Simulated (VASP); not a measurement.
```yaml
crystal:
  lattice:
    - [1.51745, -2.60453, 0.00000]
    - [1.51745, 2.60453, 0.00000]
    - [0.00000, 0.00000, 4.55275]
  atoms:
    - { symbol: Ti, position: [0.33333, 0.66667, 0.25000] }
    - { symbol: Ti, position: [0.67362, 0.34028, 0.75000] }
```

The base run (VASP): PBE GGA, plane waves, VASP's PBE PAW potentials (set 64). Settings: 400 eV cut-off, 12×12×7 Γ-centred mesh, first-order Methfessel-Paxton smearing of 0.10 eV, potentials Ti_sv.

The base run took about 60 core-seconds. The timings are rough (shared machines, no repeats); factors under 2 mean little.

Pressures at a finite cut-off, here 400 eV, hold a Pulay part. The rows that change only ENCUT show its size.

```tsv
setting	cost over the base run	electronic steps	bands	pressure (GPa)
ENCUT = 520, POTCAR Ti (PBE.64 set)	within a factor of 2	12	8	-5.12
base run	reference	13	16	-4.32
ENCUT = 520, POTCAR Ti_pv (PBE.64 set)	within a factor of 2	13	14	-3.63
ENCUT = 520	within a factor of 2	13	16	-3.62
ENCUT = 800	about 3 times	13	16	-3.58
```

Left out are runs that failed, have no time on record or changed the cell.

The compound is Ti in the hcp structure. The cell was not relaxed at this level, it is distorted from the ideal structure.
